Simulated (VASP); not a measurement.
# Ba2MgH6 (P-62m) in VASP: notebook

Aim: see how the results for Ba2MgH6 move with the level of theory and the settings. Levels: PBEsol, r2SCAN+rVV10. Tasks: single point, relaxation of cell and atoms.

Everything below comes from runs of VASP 6.6.1. Logs are shortened: lines on timing, memory, paths and dates and some standing lists are left out, and cuts for length are marked.

### Step 1. The cell of the first run

Symmetry: P-62m, No. 189, hexagonal system. The conventional cell has a = 6.261 Å, b = 6.261 Å, c = 3.575 Å, α = 90.00°, β = 90.00°, γ = 120.00°. Ba (site symmetry -6) has 9 H at 2.50 to 2.67 Å within 3.3 Å. Mg (site symmetry -62m) has 9 H at 2.27 to 2.32 Å within 3.0 Å. Within 3.2 Å of H (site symmetry m2m) lie 1 Mg at 2.32 Å and 4 Ba at 2.67 Å and 6 H at 2.70 to 3.10 Å. Within 3.2 Å of H (site symmetry m2m) lie 2 Mg at 2.27 Å and 8 H at 2.43 to 3.10 Å and 2 Ba at 2.50 Å.

### Step 2. Single point, PBEsol

Contents of INCAR:

```
SYSTEM = Ba2MgH6
PREC = Accurate
ENCUT = 520
EDIFF = 1E-6
ISMEAR = -1
SIGMA = 0.03
LREAL = .False.
LASPH = .True.
NELM = 100
ALGO = Normal
ISIF = 2
LWAVE = .False.
LCHARG = .False.
GGA = PS
NBANDS = 24
```

Contents of KPOINTS:

```
regular mesh
0
Gamma
  6 6 6
  0 0 0
```

Contents of POSCAR:

```
Ba2MgH6
1.0
    6.2611050144      0.0000000000      0.0000000000
   -3.1305525072      5.4222759982      0.0000000000
    0.0000000000      0.0000000000      3.5750202457
Ba Mg H
2 1 6
Direct
    0.3333333333      0.6666666667      0.5000000000
    0.6666666667      0.3333333333      0.5000000000
    0.0000000000      0.0000000000      0.0000000000
    0.0000000000      0.6289397268      0.0000000000
    0.0000000000      0.2239516905      0.5000000000
    0.3710602732      0.3710602732      0.0000000000
    0.2239516905      0.0000000000      0.5000000000
    0.7760483095      0.7760483095      0.5000000000
    0.6289397268      0.0000000000      0.0000000000
```

Potentials or basis: VASP PAW PBE potentials, release 64 (Ba_sv, Mg, H).

Run with:

```sh
$ cat potpaw_PBE.64/Ba_sv/POTCAR potpaw_PBE.64/Mg/POTCAR potpaw_PBE.64/H/POTCAR > POTCAR
$ mpirun -np 1 vasp_std > vasp.out
```

OUTCAR:

```text
SYSTEM = Ba2MgH6
   PREC = Accurate
   ENCUT = 520
   EDIFF = 1E-6
   ISMEAR = -1
   LREAL = .False.
   LASPH = .True.
   NELM = 100
   ISIF = 2
   GGA = PS

 ion  position               nearest neighbor table
   1  0.333  0.667  0.500-   7 2.50   5 2.50   8 2.50   4 2.67   4 2.67   9 2.67   9 2.67   6 2.67
                             6 2.67   2 3.61   2 3.61   2 3.61   3 4.03   3 4.03   3 4.03   3 4.03
   2  0.667  0.333  0.500-   5 2.50   7 2.50   8 2.50   9 2.67   9 2.67   4 2.67   4 2.67   6 2.67
                             6 2.67   1 3.61   1 3.61   1 3.61   3 4.03   3 4.03   3 4.03   3 4.03
   3  0.000  0.000  0.000-   5 2.27   8 2.27   5 2.27   8 2.27   7 2.27   7 2.27   2 4.03   2 4.03
                             1 4.03   1 4.03   1 4.03   1 4.03   2 4.03   2 4.03   2 4.03   2 4.03
   4  0.000  0.629  0.000-   1 2.67   1 2.67   2 2.67   2 2.67
   5  0.000  0.224  0.500-   3 2.27   3 2.27   2 2.50   1 2.50
   6  0.371  0.371  0.000-   1 2.67   1 2.67   2 2.67   2 2.67
   7  0.224  0.000  0.500-   3 2.27   3 2.27   1 2.50   2 2.50
   8  0.776  0.776  0.500-   3 2.27   3 2.27   2 2.50   1 2.50
   9  0.629  0.000  0.000-   2 2.67   2 2.67   1 2.67   1 2.67

  LATTYP: Found a hexagonal cell.
 ALAT       =     6.2611050144
 C/A-ratio  =     0.5709887053

  Lattice vectors:

 A1 = (   6.2611050144,   0.0000000000,   0.0000000000)
 A2 = (  -3.1305525072,   5.4222759982,   0.0000000000)
 A3 = (   0.0000000000,   0.0000000000,   3.5750202457)

Analysis of symmetry for initial positions (statically):
=====================================================================
 Subroutine PRICEL returns:
 Original cell was already a primitive cell.

 Routine SETGRP: Setting up the symmetry group for a
 hexagonal supercell.

 Subroutine GETGRP returns: Found 12 space group operations
 (whereof 12 operations were pure point group operations)
 out of a pool of 24 trial point group operations.

The static configuration has the point symmetry D_3h.

Analysis of symmetry for dynamics (positions and initial velocities):
=====================================================================
 Subroutine PRICEL returns:
 Original cell was already a primitive cell.

 Routine SETGRP: Setting up the symmetry group for a
 hexagonal supercell.

 Subroutine GETGRP returns: Found 12 space group operations
 (whereof 12 operations were pure point group operations)
 out of a pool of 24 trial point group operations.

The dynamic configuration has the point symmetry D_3h.

[... 113 lines left out ...]
   LREAL  =      F    real-space projection
   EDIFFG = 0.1E-04   stopping-criterion for IOM
   NSW    =      0    number of steps for IOM
   IBRION =     -1    ionic relax: 0-MD 1-quasi-New 2-CG
   NFREE  =      0    steps in history (QN), initial steepest desc. (CG)
   ISIF   =      2    stress and relaxation
   ISYM   =      2    0-nonsym 1-usesym 2-fastsym
   POTIM  = 0.5000    time-step for ionic-motion
   TEBEG  =    0.0;   TEEND  =   0.0 temperature during run
   PSTRESS=    0.0 pullay stress
   NELECT =      28.0000    total number of electrons
   NUPDOWN=      -1.0000    fix difference up-down
   EMIN   =  10.00;   EMAX   =-10.00  energy-range for DOS
   EFERMI =   0.00;   METHOD = LEGACY
   ISMEAR =    -1;   SIGMA  =   0.03  broadening in eV -4-tet -1-fermi 0-gaus
   EFERMI_NEDOS =   21; number of points for ismear=-14 and -15
   IALGO  =     38    algorithm
   IMIX   =      4    mixing-type and parameters
     AMIX     =   0.40;   BMIX     =  1.00
     AMIX_MAG =   1.60;   BMIX_MAG =  1.00
  volume/ion in A,a.u.               =      13.49        91.00
  Fermi-wavevector in a.u.,A,eV,Ry     =   1.004054  1.897387 13.716370  1.008125
  Thomas-Fermi vector in A             =   2.136645
   LORBIT       =      0    0 simple, 1 ext, 2 COOP (PROOUT), +10 PAW based schemes
   GGA     = PS    functional components
   LHFCALC =     F    Hartree Fock is set to
   AEXX    =    0.0000 exact exchange contribution
   IVDW    =     0    specifies the selected vdW correction
   LEPSILON=     F    determine dielectric tensor
   LRPA    =     F    only Hartree local field effects (RPA)
 non-spin polarized calculation
  energy-cutoff  :      520.00
  volume of cell :      121.37
 maximum number of plane-waves:      3287
 NGX is ok and might be reduce to    48
   NGX = 23   NGY = 23   NGZ = 13

 number of electron      28.0000002 magnetization

 Free energy of the ion-electron system (eV)
  ---------------------------------------------------
  ext. energy  EPLUGINS =         0.00000000
  ---------------------------------------------------
  free energy    TOTEN  =       -28.37096005 eV

  energy without entropy =      -28.37096005  energy(sigma->0) =      -28.37096005

 E-fermi :   1.5970     XC(G=0):  -9.2225

 val. band max:        1.0133034274   @ k =   0.0000   0.0000   0.0000
 cond. band min:       2.7061058878   @ k =   0.0000   0.0000   0.5000
 fundamental gap:      1.6928024604
 Fermi energy:         1.5970114078

 k-point     1 :       0.0000    0.0000    0.0000
  band No.  band energies     occupation
      1     -25.4942      2.00000
      2     -25.2368      2.00000
      3     -11.2910      2.00000
      4     -11.2910      2.00000
      5     -10.2925      2.00000
      6     -10.2925      2.00000
[... 637 lines left out ...]
     23       7.7393      0.00000
     24       8.7567      0.00000

 [... further k-points ...]
[... 5 lines left out ...]
  --------------------------------------------------------------------------------------
  -------------------------------------------------------------------------------------
  Total        0.5438936      0.5438936      0.5314937      0.0000000      0.0000000      0.0000000
  in kB        7.1798180      7.1798180      7.0161299      0.0000000      0.0000000      0.0000000
  external PRESSURE =       7.1252553 kB  Pullay stress =       0.0000000 kB

 VOLUME and BASIS-vectors are now :
 -----------------------------------------------------------------------------
  energy-cutoff  :      520.00
  volume of cell :      121.37
      direct lattice vectors                 reciprocal lattice vectors
     6.261105014  0.000000000  0.000000000     0.159716216  0.092212200  0.000000000
    -3.130552507  5.422275998  0.000000000     0.000000000  0.184424400  0.000000000
     0.000000000  0.000000000  3.575020246     0.000000000  0.000000000  0.279718696

 POSITION                                       TOTAL-FORCE (eV/Angst)
 -----------------------------------------------------------------------------------
     -0.00000      3.61485      1.78751         0.000000      0.000000     -0.000000
      3.13055      1.80743      1.78751         0.000000      0.000000     -0.000000
      0.00000      0.00000      0.00000         0.000000      0.000000     -0.000000
     -1.96893      3.41028      0.00000        -0.013238      0.022928     -0.000000
     -0.70109      1.21433      1.78751         0.024699     -0.042780      0.000000
      1.16162      2.01199      0.00000        -0.013238     -0.022928      0.000000
      1.40219      0.00000      1.78751        -0.049398      0.000000     -0.000000
      2.42946      4.20795      1.78751         0.024699      0.042780     -0.000000
      3.93786      0.00000      0.00000         0.026475      0.000000      0.000000
 -----------------------------------------------------------------------------------
    total drift:                               -0.000000     -0.000000     -0.000000

  FREE ENERGIE OF THE ION-ELECTRON SYSTEM (eV)
  ---------------------------------------------------
  free  energy   TOTEN  =       -28.3709600490 eV

  energy  without entropy=      -28.3709600489  energy(sigma->0) =      -28.37096005
```

stdout:

```text
POSCAR found type information on POSCAR BaMgH
 POSCAR found :  3 types and       9 ions
 scaLAPACK will be used
 -----------------------------------------------------------------------------
|                                                                             |
|                                                                             |
|     You enforced a specific xc type in the INCAR file but a different       |
|     I HOPE YOU KNOW WHAT YOU ARE DOING!                                     |
|                                                                             |
 -----------------------------------------------------------------------------

 LDA part: xc-table for (Slater+PW92), standard interpolation
 POSCAR, INCAR and KPOINTS ok, starting setup
 FFT: planning ... GRIDC
 FFT: planning ... GRID_SOFT
 FFT: planning ... GRID
 WAVECAR not read
 entering main loop
```

Run time: 45 s. Hardware: 1 thread of Intel Xeon 6975P-C (Granite Rapids), shared host; peak memory 0.28 GiB.

Results:

* Free energy: -28.3710 eV
* Pressure: 0.7 GPa
* Largest force: 0.049 eV/Å
* Band gap on the k mesh: 1.69 eV (least direct gap 2.25 eV)

Forces on the atoms (eV/Å):
```
Ba   0.000  0.000  0.000
Ba   0.000  0.000  0.000
Mg   0.000  0.000  0.000
H   -0.013  0.023  0.000
H    0.025 -0.043  0.000
H   -0.013 -0.023  0.000
H   -0.049  0.000  0.000
H    0.025  0.043  0.000
H    0.026  0.000  0.000
```

Caveat: the PAW data sets were made with another functional, which shifts forces and pressure a little; spin-orbit coupling is left out, which moves the levels of the heavy elements. A k mesh can miss the band edges.

### Step 3. Relaxation of cell and atoms, PBEsol

This run uses another cell than the first one, of 14.28 Å³/atom.

Contents of INCAR:

```
SYSTEM = Ba2MgH6
PREC = Accurate
ENCUT = 600
EDIFF = 1E-6
ISMEAR = -1
SIGMA = 0.03
LREAL = .False.
LASPH = .True.
NELM = 100
ALGO = Normal
ISIF = 3
LWAVE = .False.
LCHARG = .False.
GGA = PS
IBRION = 2
NSW = 100
EDIFFG = -0.01
```

KPOINTS is that of step 2.

Contents of POSCAR:

```
Ba2MgH6
1.0
    6.4777460000      0.0000000000      0.0000000000
   -3.2388730000      5.6098925900      0.0000000000
    0.0000000000      0.0000000000      3.5359582400
Ba Mg H
2 1 6
Direct
    0.3333333300      0.6666666700      0.5000000000
    0.6666666700      0.3333333300      0.5000000000
    0.0000000000      0.0000000000      0.0000000000
    0.0000000000      0.5957670200      0.0000000000
    0.0000000000      0.2509010600      0.5000000000
    0.4042329800      0.4042329800      0.0000000000
    0.2509010600      0.0000000000      0.5000000000
    0.7490989400      0.7490989400      0.5000000000
    0.5957670200      0.0000000000      0.0000000000
```

Potentials or basis: VASP PAW PBE potentials, release 64 (Ba_sv, Mg, H).

Run with:

```sh
$ cat potpaw_PBE.64/Ba_sv/POTCAR potpaw_PBE.64/Mg/POTCAR potpaw_PBE.64/H/POTCAR > POTCAR
$ mpirun -np 1 vasp_std > vasp.out
```

It took 6.3 min on 1 thread of Intel Xeon 6975P-C (Granite Rapids), shared host; peak memory 0.34 GiB.

The run converged. Its results:

```yaml
Free_energy: -28.3787 eV
Relaxed_volume: 13.72 Å³/atom
Relaxed_cell: a = 6.292 Å, b = 6.292 Å, c = 3.603 Å, α = 90.00°, β = 90.00°, γ = 120.00°
Space_group_after_relaxing_to_0.1_Å: P-62m (No. 189)
Energy_gained_by_relaxing: 32.8 meV/atom
Ionic_steps: 14
Pressure_after_relaxing: -0.1 GPa
Largest_force_after_relaxing: 0.004 eV/Å
Band_gap_on_the_k_mesh: 1.72 eV (least direct gap 2.26 eV)
```

Forces on the atoms (eV/Å):
```
Ba   0.000  0.000  0.000
Ba   0.000  0.000  0.000
Mg   0.000  0.000  0.000
H   -0.001  0.001  0.000
H   -0.002  0.004  0.000
H   -0.001 -0.001  0.000
H    0.004  0.000  0.000
H   -0.002 -0.004  0.000
H    0.001  0.000  0.000
```

The path:
```csv
step,energy change (eV),largest force (eV/Å),pressure (GPa),volume (Å³)
1,0.0000,0.7148,-0.33,128.49
2,-0.0777,0.5959,-0.37,127.95
3,-0.2288,0.2149,-0.36,126.30
4,-0.1345,0.6282,0.06,123.03
5,-0.2578,0.1217,-0.28,125.25
6,-0.2579,0.1197,-0.27,125.19
7,-0.2640,0.1194,-0.01,124.30
8,-0.2715,0.1158,0.77,121.89
9,-0.2749,0.1088,0.70,121.99
10,-0.2835,0.0870,0.53,122.29
11,-0.2934,0.0384,0.21,122.88
12,-0.2945,0.0152,0.08,123.16
13,-0.2951,0.0070,0.01,123.33
14,-0.2954,0.0041,-0.07,123.52
```

Final structure:
```xyz
9
Lattice="6.2916 0.0000 0.0000 -3.1458 5.4487 0.0000 0.0000 0.0000 3.6033" Properties=species:S:1:pos:R:3 pbc="T T T"
Ba    0.0000    3.6324    1.8017
Ba    3.1458    1.8162    1.8017
Mg    0.0000    0.0000    3.6033
H     4.3074    3.4367    0.0000
H     5.5910    1.2134    1.8017
H     1.1616    2.0119    0.0000
H     1.4011    0.0000    1.8017
H     2.4452    4.2353    1.8017
H     3.9684    0.0000    3.6033
```

Levels at points of the mesh, in eV from the valence-band top:
```
           k point  band 11  band 12  band 13  band 14  band 15  band 16  band 17  band 18
(0.00, 0.00, 0.00)    -2.21    -1.36     0.00     0.00     2.50     3.43     4.91     4.91
(0.50, 0.00, 0.00)    -2.07    -1.33    -0.53    -0.40     2.45     2.90     4.67     5.26
(0.00, 0.00, 0.50)    -2.41    -1.81    -0.54    -0.54     1.72     1.72     4.32     4.96
(0.50, 0.00, 0.50)    -2.39    -1.58    -0.87    -0.55     2.35     3.21     3.66     4.56
```

Caveat: the PAW data sets were made with another functional, which shifts forces and pressure a little; spin-orbit coupling is left out, which moves the levels of the heavy elements. A k mesh can miss the band edges.

[end of part 1 of 2]
